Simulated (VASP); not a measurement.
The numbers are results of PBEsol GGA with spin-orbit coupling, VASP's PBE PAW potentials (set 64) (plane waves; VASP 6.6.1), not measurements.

A VASP calculation is set up with these files.

### KPOINTS
```
Automatic mesh
0
Gamma
4 4 5
0 0 0
```

### INCAR
```
SYSTEM = OsRu3
PREC = Accurate; ENCUT = 300; LREAL = .FALSE.
LASPH = .TRUE.
EDIFF = 1E-6; NELM = 100; ALGO = Normal
LMAXMIX = 6
ISMEAR = -1; SIGMA = 0.136
GGA = PS; GGA_COMPAT = .FALSE.
MAGMOM = 0.0 0.0 0.0 0.0 0.0 0.0 0.0 0.0 0.0 0.0 0.0 0.0 0.0 0.0 0.0 0.0 0.0 0.0 0.0 0.0 0.0 0.0 0.0 0.0
LSORBIT = .TRUE.; LNONCOLLINEAR = .TRUE.
ISIF = 2
LWAVE = .FALSE.; LCHARG = .FALSE.; LORBIT = 11
```

### POSCAR
```
OsRu3
1
    5.4304200000     0.0000000000     0.0000000000
   -2.7152100000     4.7028820000     0.0000000000
    0.0000000000     0.0000000000     4.2909800000
Ru Os
6 2
Direct
  0.8325600000   0.1674400000   0.7500000000
  0.1674400000   0.8325600000   0.2500000000
  0.6651200000   0.8325600000   0.2500000000
  0.3348800000   0.1674400000   0.7500000000
  0.8325600000   0.6651200000   0.7500000000
  0.1674400000   0.3348800000   0.2500000000
  0.6666670000   0.3333330000   0.2500000000
  0.3333330000   0.6666670000   0.7500000000
```

POTCAR, in this order: Ru_pv Os (PBE.64 set). Program: vasp_ncl.

What VASP printed:

**OSZICAR**
```
       N       E                     dE             d eps       ncg     rms          rms(c)
DAV:   1     0.912103417529E+03    0.91210E+03   -0.43124E+04  3280   0.122E+03
DAV:   2    -0.327529695308E+02   -0.94486E+03   -0.90391E+03  3024   0.463E+02
DAV:   3    -0.910197962201E+02   -0.58267E+02   -0.54787E+02  3992   0.107E+02
DAV:   4    -0.936610642502E+02   -0.26413E+01   -0.25844E+01  3472   0.183E+01
DAV:   5    -0.937483151934E+02   -0.87251E-01   -0.86918E-01  3696   0.354E+00    0.425E+01
DAV:   6    -0.880857162235E+02    0.56626E+01   -0.14639E+01  3128   0.200E+01    0.151E+01
DAV:   7    -0.875414995992E+02    0.54422E+00   -0.34256E+00  3952   0.810E+00    0.420E+00
DAV:   8    -0.874346199208E+02    0.10688E+00   -0.98953E-01  3992   0.524E+00    0.311E+00
DAV:   9    -0.873740084377E+02    0.60611E-01   -0.12569E-01  3896   0.221E+00    0.125E+00
DAV:  10    -0.873632025715E+02    0.10806E-01   -0.18125E-02  3344   0.796E-01    0.387E-01
DAV:  11    -0.873626384783E+02    0.56409E-03   -0.13290E-03  3608   0.225E-01    0.766E-02
DAV:  12    -0.873626829403E+02   -0.44462E-04   -0.93863E-05  3544   0.496E-02    0.393E-02
DAV:  13    -0.873626888089E+02   -0.58686E-05   -0.10859E-05  3032   0.138E-02    0.153E-02
DAV:  14    -0.873626783556E+02    0.10453E-04   -0.33694E-06  3152   0.120E-02    0.348E-03
DAV:  15    -0.873626781064E+02    0.24912E-06   -0.21305E-07  1680   0.245E-03
   1 F= -.87362678E+02 E0= -.87211019E+02  d E =-.303318E+00  mag=     0.0000     0.0000    -0.0000
```

**OUTCAR**
```
------------------------ aborting loop because EDIFF is reached ----------------------------------------
  FORCE on cell =-STRESS in cart. coord.  units (eV):
  Direction    XX          YY          ZZ          XY          YZ          ZX
  --------------------------------------------------------------------------------------
  Total       -4.7261479     -4.7261486     -4.5583970     -0.0000000     -0.0000000      0.0000000
  in kB      -69.0977491    -69.0977587    -66.6451785     -0.0000000     -0.0000000      0.0000000
  external PRESSURE =     -68.2802288 kB  Pullay stress =       0.0000000 kB
  volume of cell :      109.59
      direct lattice vectors                 reciprocal lattice vectors
     5.430420000  0.000000000  0.000000000     0.184147819  0.106317786  0.000000000
    -2.715210000  4.702882000  0.000000000     0.000000000  0.212635571  0.000000000
     0.000000000  0.000000000  4.290980000     0.000000000  0.000000000  0.233046996
 POSITION                                       TOTAL-FORCE (eV/Angst)
 -----------------------------------------------------------------------------------
      4.06652      0.78745      3.21823         0.070786     -0.040868      0.000000
     -1.35131      3.91543      1.07275        -0.070786      0.040868      0.000000
      1.35131      3.91543      1.07275         0.070786      0.040868      0.000000
      1.36390      0.78745      3.21823        -0.070786     -0.040868      0.000000
      2.71521      3.12798      3.21823         0.000000      0.081737      0.000000
      0.00000      1.57490      1.07275         0.000000     -0.081737      0.000000
      2.71521      1.56763      1.07275         0.000000      0.000000     -0.000000
     -0.00000      3.13526      3.21823         0.000000      0.000000     -0.000000
 -----------------------------------------------------------------------------------
    total drift:                                0.000000     -0.000000      0.000000
  FREE ENERGIE OF THE ION-ELECTRON SYSTEM (eV)
  ---------------------------------------------------
  free  energy   TOTEN  =       -87.3626781064 eV

  energy  without entropy=      -87.0593599636  energy(sigma->0) =      -87.21101903

 total charge

# of ion       s       p       d       tot
------------------------------------------
    1        0.399   6.334   5.944  12.676
    2        0.399   6.334   5.944  12.676
    3        0.399   6.334   5.944  12.676
    4        0.399   6.334   5.944  12.676
    5        0.399   6.334   5.944  12.676
    6        0.399   6.334   5.944  12.676
    7        0.685   0.727   5.990   7.403
    8        0.685   0.727   5.990   7.403
--------------------------------------------------
tot          3.762  39.459  47.644  90.865

 magnetization (x)

# of ion       s       p       d       tot
------------------------------------------
    1        0.000   0.000  -0.000  -0.000
    2        0.000   0.000   0.000   0.000
    3       -0.000   0.000   0.000  -0.000
    4        0.000   0.000   0.000   0.000
    5        0.000   0.000   0.000   0.000
    6        0.000   0.000   0.000   0.000
    7        0.000   0.000   0.000   0.000
    8        0.000   0.000   0.000   0.000
--------------------------------------------------
tot          0.000   0.000   0.000   0.000

 magnetization (y)

# of ion       s       p       d       tot
------------------------------------------
    1        0.000   0.000  -0.000  -0.000
    2       -0.000   0.000  -0.000  -0.000
    3        0.000   0.000   0.000   0.000
    4        0.000   0.000   0.000   0.000
    5        0.000  -0.000   0.000  -0.000
    6        0.000   0.000   0.000   0.000
    7        0.000   0.000   0.000   0.000
    8        0.000   0.000   0.000   0.000
--------------------------------------------------
tot          0.000   0.000   0.000   0.000

 magnetization (z)

# of ion       s       p       d       tot
------------------------------------------
    1        0.000   0.000   0.000   0.000
    2        0.000   0.000   0.000   0.000
    3        0.000  -0.000   0.000   0.000
    4        0.000  -0.000   0.000   0.000
    5        0.000   0.000  -0.000  -0.000
    6        0.000   0.000  -0.000  -0.000
    7        0.000   0.000   0.000   0.000
    8        0.000   0.000   0.000   0.000
--------------------------------------------------
tot          0.000  -0.000   0.000   0.000

 Ion:    1  E_soc:     -0.2626894

 Ion:    2  E_soc:     -0.2626894

 Ion:    3  E_soc:     -0.2626894

 Ion:    4  E_soc:     -0.2626894

 Ion:    5  E_soc:     -0.2626894

 Ion:    6  E_soc:     -0.2626894

 Ion:    7  E_soc:     -0.6600896

 Ion:    8  E_soc:     -0.6600896
```
(Selected blocks of OUTCAR.)

At this cut-off the stress carries a Pulay error, which pulls relaxed volumes low.

The structure comes from a computed database's OsRu3 entry (P6_3/mmc); how it stands against other phases isn't given here. The cell was not relaxed at this level. The k-mesh is coarse (spacing up to 0.33 per Å, 2π included), so the numbers may not be converged in it. The run is one of a series of settings (GGA_COMPAT = .FALSE., LNONCOLLINEAR = .TRUE., LSORBIT = .TRUE., MAGMOM = 0.0 0.0 0.0 0.0 0.0 0.0 0.0 0.0 0.0 0.0 0.0 0.0 0.0 0.0 0.0 0.0 0.0 0.0 0.0 0.0 0.0 0.0 0.0 0.0, program vasp_ncl against the base run), some of them coarse on purpose.
